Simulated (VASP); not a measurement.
Method: PBE GGA, VASP's PBE PAW potentials (set 64) (plane waves; VASP).

A VASP calculation is set up with these files.

File KPOINTS:
```
Automatic mesh
0
Gamma
9 9 13
0 0 0
```

**POSCAR**
```
RuO2
1.0
  4.4080900000   0.0000000000   0.0000000000
  0.0000000000   4.4080900000   0.0000000000
  0.0000000000   0.0000000000   3.0596920000
Ru O
2 4
Cartesian
  2.2040450000   2.2040450000   1.5298460000
  0.0000000000   0.0000000000   0.0000000000
  3.5504520096   0.8576379904   1.5298460000
  0.8576379904   3.5504520096   1.5298460000
  1.3464070096   1.3464070096   0.0000000000
  3.0616829904   3.0616829904   0.0000000000
```

INCAR:
```
SYSTEM = RuO2
PREC = Accurate; ENCUT = 400; LREAL = .FALSE.
LASPH = .TRUE.
EDIFF = 1E-8; NELM = 100; ALGO = Normal
LMAXMIX = 4
ISMEAR = 1; SIGMA = 0.05
GGA = PE
IBRION = 8; NSW = 1; ISIF = 2
LWAVE = .FALSE.; LCHARG = .FALSE.
LEPSILON = .FALSE.
```

POTCAR, in this order: Ru_pv O (PBE.64 set). Program: vasp_std.

At this cut-off the stress carries a Pulay error, which pulls relaxed volumes low.

**Question.** What does the run give for the energy per atom (σ→0), pressure, band gap (on the k-mesh)?

**Answer.** 
| Item | Result |
|---|---|
| energy per atom (σ→0) | -713.6 kJ/mol of atoms |
| band gap (on the k-mesh) | none (metal, semimetal or under 0.01 eV) |
| pressure | 14.93 GPa |

OSZICAR:
```
...
RMM:   8    -0.361246148013E+00    0.17096E-04   -0.47873E-07 30889   0.222E-03    0.477E-03
RMM:   9    -0.361244556913E+00    0.15911E-05    0.35116E-07 28997   0.151E-03    0.960E-04
RMM:  10    -0.361245316198E+00   -0.75928E-06   -0.12756E-07 30682   0.584E-04    0.264E-04
RMM:  11    -0.361245454789E+00   -0.13859E-06    0.67366E-08 34269   0.227E-04    0.251E-04
RMM:  12    -0.361245690204E+00   -0.23541E-06    0.83840E-08 32272   0.110E-04    0.418E-05
RMM:  13    -0.361245791195E+00   -0.10099E-06    0.35324E-08 34139   0.680E-05    0.270E-05
RMM:  14    -0.361245785408E+00    0.57864E-08    0.59881E-08 32801   0.522E-05    0.170E-05
 Linear response finished
```

The structure comes from a computed database's RuO2 entry; how it stands against other phases isn't given here. The cell was scaled and not relaxed: it is compressed against this level's equilibrium volume, hence the large positive pressure. The run is one of a series of settings (EDIFF = 1E-8, IBRION = 8, LEPSILON = .FALSE., NSW = 1 against the base run), some of them coarse on purpose.
